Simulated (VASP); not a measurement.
# Si4B2F (Fd-3m) in VASP: single point with PBE

Aim: the single point of Si4B2F with PBE.

Everything below comes from runs of VASP 6.6.1. Logs are shortened: lines on timing, memory, paths and dates and some standing lists are left out, and cuts for length are marked.

## 1. Starting point

The structure is cubic, space group Fd-3m (No. 227). Conventional cell: a = 9.286 Å, b = 9.286 Å, c = 9.286 Å, α = 90.00°, β = 90.00°, γ = 90.00°. Si (site symmetry 3m) is surrounded by 3 B at 2.13 Å and 1 F at 2.37 Å. B (site symmetry -3m) is surrounded by 6 Si at 2.13 Å. F (site symmetry -43m) has 4 Si at 2.37 Å as nearest neighbours.

The cell was built by a generator and needn't be a form met in nature.

## 2. Single point, PBE

File INCAR:

```
SYSTEM = Si4B2F
PREC     = Accurate       ! precision mode
ENCUT    = 520            ! plane-wave cutoff, eV
EDIFF    = 1E-7           ! SCF threshold, eV
ISMEAR   = 0              ! smearing method
SIGMA    = 0.1            ! smearing width, eV
LREAL    = .FALSE.        ! projectors in reciprocal space
LASPH    = .TRUE.         ! aspherical terms in the spheres
NELM     = 100            ! most SCF steps
ALGO     = Fast           ! electronic algorithm
ISIF     = 2              ! what is computed and relaxed
LWAVE    = .FALSE.        ! write WAVECAR
LCHARG   = .FALSE.        ! write CHGCAR
GGA      = PE             ! functional
NBANDS   = 42             ! bands
```

File KPOINTS:

```
Automatic mesh
0
G
  8 8 8
  0 0 0
```

File POSCAR:

```
Si4B2F
1.0
    0.0000000000      4.6431755591      4.6431755591
    4.6431755591      0.0000000000      4.6431755591
    4.6431755591      4.6431755591      0.0000000000
Si B F
8 4 2
Direct
    0.8974299138      0.8974299138      0.8974299138
    0.9422897415      0.3525700862      0.3525700862
    0.8974299138      0.8974299138      0.3077102585
    0.3525700862      0.9422897415      0.3525700862
    0.3077102585      0.8974299138      0.8974299138
    0.3525700862      0.3525700862      0.3525700862
    0.8974299138      0.3077102585      0.8974299138
    0.3525700862      0.3525700862      0.9422897415
    0.1250000000      0.1250000000      0.1250000000
    0.6250000000      0.1250000000      0.1250000000
    0.1250000000      0.1250000000      0.6250000000
    0.1250000000      0.6250000000      0.1250000000
    0.5000000000      0.5000000000      0.5000000000
    0.7500000000      0.7500000000      0.7500000000
```

Potentials or basis: VASP PAW PBE potentials, release 64 (Si, B, F).

Command:

```console
$ cat potpaw_PBE.64/Si/POTCAR potpaw_PBE.64/B/POTCAR potpaw_PBE.64/F/POTCAR > POTCAR
$ mpirun -np 1 vasp_std > vasp.out
```

OUTCAR:

```text
SYSTEM = Si4B2F
   PREC = Accurate
   ENCUT = 520
   EDIFF = 1E-7
   ISMEAR = 0
   LREAL = .FALSE.
   LASPH = .TRUE.
   NELM = 100
   ISIF = 2
   GGA = PE

 ion  position               nearest neighbor table
   1  0.897  0.897  0.897-  11 2.13  10 2.13  12 2.13  14 2.37   5 2.69   7 2.69   3 2.69
   2  0.942  0.353  0.353-  11 2.13  12 2.13   9 2.13  13 2.37   6 2.69   8 2.69   4 2.69
   3  0.897  0.897  0.308-  10 2.13  12 2.13   9 2.13  14 2.37   5 2.69   7 2.69   1 2.69
   4  0.353  0.942  0.353-  10 2.13  11 2.13   9 2.13  13 2.37   6 2.69   8 2.69   2 2.69
   5  0.308  0.897  0.897-  11 2.13  12 2.13   9 2.13  14 2.37   3 2.69   7 2.69   1 2.69
   6  0.353  0.353  0.353-  11 2.13  10 2.13  12 2.13  13 2.37   4 2.69   8 2.69   2 2.69
   7  0.897  0.308  0.897-  10 2.13  11 2.13   9 2.13  14 2.37   3 2.69   5 2.69   1 2.69
   8  0.353  0.353  0.942-  10 2.13  12 2.13   9 2.13  13 2.37   4 2.69   6 2.69   2 2.69
   9  0.125  0.125  0.125-   2 2.13   3 2.13   4 2.13   5 2.13   7 2.13   8 2.13
  10  0.625  0.125  0.125-   3 2.13   4 2.13   7 2.13   8 2.13   1 2.13   6 2.13
  11  0.125  0.125  0.625-   2 2.13   4 2.13   5 2.13   7 2.13   6 2.13   1 2.13
  12  0.125  0.625  0.125-   2 2.13   3 2.13   5 2.13   8 2.13   6 2.13   1 2.13
  13  0.500  0.500  0.500-   6 2.37   4 2.37   2 2.37   8 2.37
  14  0.750  0.750  0.750-   1 2.37   3 2.37   5 2.37   7 2.37

  LATTYP: Found a face centered cubic cell.
 ALAT       =     9.2863511182

  Lattice vectors:

 A1 = (   0.0000000000,   4.6431755591,   4.6431755591)
 A2 = (   4.6431755591,   0.0000000000,   4.6431755591)
 A3 = (   4.6431755591,   4.6431755591,   0.0000000000)

Analysis of symmetry for initial positions (statically):
=====================================================================
 Subroutine PRICEL returns:
 Original cell was already a primitive cell.

 Routine SETGRP: Setting up the symmetry group for a
 face centered cubic supercell.

 Subroutine GETGRP returns: Found 48 space group operations
 (whereof 24 operations were pure point group operations)
 out of a pool of 48 trial point group operations.

The static configuration has the point symmetry T_d .
 The point group associated with its full space group is O_h .

Analysis of symmetry for dynamics (positions and initial velocities):
=====================================================================
 Subroutine PRICEL returns:
 Original cell was already a primitive cell.

 Routine SETGRP: Setting up the symmetry group for a
 face centered cubic supercell.

 Subroutine GETGRP returns: Found 48 space group operations
 (whereof 24 operations were pure point group operations)
 out of a pool of 48 trial point group operations.

The dynamic configuration has the point symmetry T_d .
 The point group associated with its full space group is O_h .

 Subroutine INISYM returns: Found 48 space group operations
 (whereof 24 operations are pure point group operations),
 and found     1 'primitive' translations

----------------------------------------------------------------------------------------

                                     Primitive cell

  volume of cell :     200.2052

  direct lattice vectors                    reciprocal lattice vectors
     0.000000000  4.643175559  4.643175559    -0.107684922  0.107684922  0.107684922
     4.643175559  0.000000000  4.643175559     0.107684922 -0.107684922  0.107684922
     4.643175559  4.643175559  0.000000000     0.107684922  0.107684922 -0.107684922

  length of vectors
     6.566441848  6.566441848  6.566441848     0.186515757  0.186515757  0.186515757

  position of ions in fractional coordinates (direct lattice)
     0.897429914  0.897429914  0.897429914
     0.942289741  0.352570086  0.352570086
     0.897429914  0.897429914  0.307710259
     0.352570086  0.942289741  0.352570086
     0.307710259  0.897429914  0.897429914
     0.352570086  0.352570086  0.352570086
     0.897429914  0.307710259  0.897429914
     0.352570086  0.352570086  0.942289741
     0.125000000  0.125000000  0.125000000
     0.625000000  0.125000000  0.125000000
     0.125000000  0.125000000  0.625000000
     0.125000000  0.625000000  0.125000000
     0.500000000  0.500000000  0.500000000
     0.750000000  0.750000000  0.750000000

  ion indices of the primitive-cell ions
   primitive index   ion index
                 1           1
                 2           2
                 3           3
                 4           4
                 5           5
                 6           6
                 7           7
                 8           8
                 9           9
                10          10
                11          11
                12          12
                13          13
                14          14

----------------------------------------------------------------------------------------

 KPOINTS: Automatic mesh

Automatic generation of k-mesh.
 Grid dimensions read from file:
 generate k-points for:    8    8    8

 Generating k-lattice:

  Cartesian coordinates                     Fractional coordinates (reciprocal lattice)
    -0.013460615  0.013460615  0.013460615     0.125000000  0.000000000  0.000000000
     0.013460615 -0.013460615  0.013460615     0.000000000  0.125000000  0.000000000
     0.013460615  0.013460615 -0.013460615     0.000000000  0.000000000  0.125000000

  Length of vectors
     0.023314470  0.023314470  0.023314470

  Shift w.r.t. Gamma in fractional coordinates (k-lattice)
     0.000000000  0.000000000  0.000000000

 Subroutine IBZKPT returns following result:
 ===========================================

 Found     29 irreducible k-points:

 Following reciprocal coordinates:
            Coordinates               Weight
  0.000000  0.000000  0.000000      1.000000
  0.125000  0.000000  0.000000      8.000000
  0.250000  0.000000  0.000000      8.000000
  0.375000  0.000000  0.000000      8.000000
  0.500000  0.000000  0.000000      4.000000
  0.125000  0.125000  0.000000      6.000000
[... 16 lines left out ...]
  0.500000  0.250000  0.125000     48.000000
 -0.375000  0.250000  0.125000     24.000000
 [... further k-points ...]
   k-points           NKPTS =     29   k-points in BZ     NKDIM =     29   number of bands    NBANDS=     42
   number of dos      NEDOS =    301   number of ions     NIONS =     14
   total plane-waves  NPLWV = 125000
   dimension x,y,z NGX =    50 NGY =   50 NGZ =   50
   dimension x,y,z NGXF=   100 NGYF=  100 NGZF=  100
   ions per type =               8   4   2
   NGX,Y,Z   is equivalent  to a cutoff of  12.66, 12.66, 12.66 a.u.
   NGXF,Y,Z  is equivalent  to a cutoff of  25.32, 25.32, 25.32 a.u.
 SYSTEM =  Si4B2F
   PREC   = accura    normal or accurate (medium, high low for compatibility)
   ISTART =      0    job   : 0-new  1-cont  2-samecut
   ICHARG =      2    charge: 1-file 2-atom 10-const
   ISPIN  =      1    spin polarized calculation?
   LNONCOLLINEAR =      F non collinear calculations
   LSORBIT =      F    spin-orbit coupling
   LASPH  =      T    aspherical Exc in radial PAW
   ENCUT  =  520.0 eV  38.22 Ry    6.18 a.u.  12.21 12.21 12.21*2*pi/ulx,y,z
   NELM   =    100;   NELMIN=  2; NELMDL= -5     # of ELM steps
   EDIFF  = 0.1E-06   stopping-criterion for ELM
   LREAL  =      F    real-space projection
   EDIFFG = 0.1E-05   stopping-criterion for IOM
   NSW    =      0    number of steps for IOM
   IBRION =     -1    ionic relax: 0-MD 1-quasi-New 2-CG
   NFREE  =      0    steps in history (QN), initial steepest desc. (CG)
   ISIF   =      2    stress and relaxation
   ISYM   =      2    0-nonsym 1-usesym 2-fastsym
   POTIM  = 0.5000    time-step for ionic-motion
   TEBEG  =    0.0;   TEEND  =   0.0 temperature during run
   PSTRESS=    0.0 pullay stress
   NELECT =      58.0000    total number of electrons
   NUPDOWN=      -1.0000    fix difference up-down
   EMIN   =  10.00;   EMAX   =-10.00  energy-range for DOS
   EFERMI =   0.00;   METHOD = LEGACY
   ISMEAR =     0;   SIGMA  =   0.10  broadening in eV -4-tet -1-fermi 0-gaus
   EFERMI_NEDOS =   21; number of points for ismear=-14 and -15
   IALGO  =     68    algorithm
   IMIX   =      4    mixing-type and parameters
     AMIX     =   0.40;   BMIX     =  1.00
     AMIX_MAG =   1.60;   BMIX_MAG =  1.00
  volume/ion in A,a.u.               =      14.30        96.50
  Fermi-wavevector in a.u.,A,eV,Ry     =   1.083243  2.047032 15.965274  1.173415
  Thomas-Fermi vector in A             =   2.219304
   LORBIT       =      0    0 simple, 1 ext, 2 COOP (PROOUT), +10 PAW based schemes
   GGA     = PE    functional components
   LHFCALC =     F    Hartree Fock is set to
   AEXX    =    0.0000 exact exchange contribution
   IVDW    =     0    specifies the selected vdW correction
   LEPSILON=     F    determine dielectric tensor
   LRPA    =     F    only Hartree local field effects (RPA)
 non-spin polarized calculation
 RMM-DIIS sequential band-by-band and
 Gauss-broadening in eV      SIGMA  =   0.10
  energy-cutoff  :      520.00
  volume of cell :      200.21
 maximum number of plane-waves:      5434
 NGX is ok and might be reduce to    50
   NGX = 25   NGY = 25   NGZ = 25

 number of electron      58.0000013 magnetization

 Free energy of the ion-electron system (eV)
  ---------------------------------------------------
  ext. energy  EPLUGINS =         0.00000000
  ---------------------------------------------------
  free energy    TOTEN  =       -71.82761859 eV

  energy without entropy =      -71.80988360  energy(sigma->0) =      -71.81875109

 E-fermi :   6.2789     XC(G=0): -10.0359

 val. band max:        6.2748935647   @ k =   0.2500   0.2500   0.0000
 cond. band min:       6.2805742344   @ k =   0.5000   0.3750   0.1250
 fundamental gap:      0.0056806698
 Fermi energy:         6.2788654413

 k-point     1 :       0.0000    0.0000    0.0000
  band No.  band energies     occupation
      1     -17.4712      2.00000
      2     -17.4447      2.00000
      3      -7.7921      2.00000
      4      -5.1213      2.00000
      5      -3.4512      2.00000
      6      -3.4512      2.00000
[... 33 lines left out ...]
     40      10.3743      0.00000
     41      10.3829      0.00000

 k-point     2 :       0.1250    0.0000    0.0000
  band No.  band energies     occupation
      1     -17.4704      2.00000
      2     -17.4458      2.00000
      3      -7.7504      2.00000
      4      -5.3170      2.00000
      5      -3.5264      2.00000
      6      -3.5264      2.00000
[... 957 lines left out ...]
     40       9.8534      0.00000
     41      10.3508      0.00000

 k-point    24 :      -0.3750    0.2500    0.1250
  band No.  band energies     occupation
      1     -17.4623      2.00000
      2     -17.4532      2.00000
      3      -7.2550      2.00000
      4      -6.4714      2.00000
      5      -4.1421      2.00000
      6      -3.9629      2.00000
[... 33 lines left out ...]
     40       9.9602      0.00000
     41      10.7644      0.00000

 [... further k-points ...]

 [bands above 41 left out]

------------------------ aborting loop because EDIFF is reached ----------------------------------------

  FORCE on cell =-STRESS in cart. coord.  units (eV):
  Direction    XX          YY          ZZ          XY          YZ          ZX
  --------------------------------------------------------------------------------------
  -------------------------------------------------------------------------------------
  Total       -0.1098598     -0.1098598     -0.1098598      0.0000000      0.0000000      0.0000000
  in kB       -0.8791725     -0.8791725     -0.8791725      0.0000000      0.0000000      0.0000000
  external PRESSURE =      -0.8791725 kB  Pullay stress =       0.0000000 kB

 VOLUME and BASIS-vectors are now :
 -----------------------------------------------------------------------------
  energy-cutoff  :      520.00
  volume of cell :      200.21
      direct lattice vectors                 reciprocal lattice vectors
     0.000000000  4.643175559  4.643175559    -0.107684922  0.107684922  0.107684922
     4.643175559  0.000000000  4.643175559     0.107684922 -0.107684922  0.107684922
     4.643175559  4.643175559  0.000000000     0.107684922  0.107684922 -0.107684922

 POSITION                                       TOTAL-FORCE (eV/Angst)
 -----------------------------------------------------------------------------------
      8.33385      8.33385      8.33385         0.011528      0.011528      0.011528
      3.27409      6.01226      6.01226        -0.011528      0.011528      0.011528
      5.59568      5.59568      8.33385        -0.011528     -0.011528      0.011528
      6.01226      3.27409      6.01226         0.011528     -0.011528      0.011528
      8.33385      5.59568      5.59568         0.011528     -0.011528     -0.011528
      3.27409      3.27409      3.27409        -0.011528     -0.011528     -0.011528
      5.59568      8.33385      5.59568        -0.011528      0.011528     -0.011528
      6.01226      6.01226      3.27409         0.011528      0.011528     -0.011528
      1.16079      1.16079      1.16079        -0.000000      0.000000     -0.000000
      1.16079      3.48238      3.48238        -0.000000      0.000000     -0.000000
      3.48238      3.48238      1.16079        -0.000000      0.000000     -0.000000
      3.48238      1.16079      3.48238        -0.000000      0.000000     -0.000000
      4.64318      4.64318      4.64318        -0.000000     -0.000000     -0.000000
      6.96476      6.96476      6.96476        -0.000000      0.000000     -0.000000
 -----------------------------------------------------------------------------------
    total drift:                               -0.000000      0.000000      0.000000

  FREE ENERGIE OF THE ION-ELECTRON SYSTEM (eV)
  ---------------------------------------------------
  free  energy   TOTEN  =       -71.8276185856 eV

  energy  without entropy=      -71.8098836021  energy(sigma->0) =      -71.81875109
```

Wall time 4.5 min (1 thread of Intel Xeon Platinum 8488C (Sapphire Rapids), shared host); peak memory 0.44 GiB.

What came out:

```yaml
Free_energy: -71.8276 eV
Pressure: -0.1 GPa
Largest_force: 0.020 eV/Å
Band_gap_on_the_k_mesh: none (metal or under the smearing width)
```

Forces on the atoms (eV/Å):
```
Si   0.012  0.012  0.012
Si  -0.012  0.012  0.012
Si  -0.012 -0.012  0.012
Si   0.012 -0.012  0.012
Si   0.012 -0.012 -0.012
Si  -0.012 -0.012 -0.012
Si  -0.012  0.012 -0.012
Si   0.012  0.012 -0.012
B    0.000  0.000  0.000
B    0.000  0.000  0.000
B    0.000  0.000  0.000
B    0.000  0.000  0.000
F    0.000  0.000  0.000
F    0.000  0.000  0.000
```
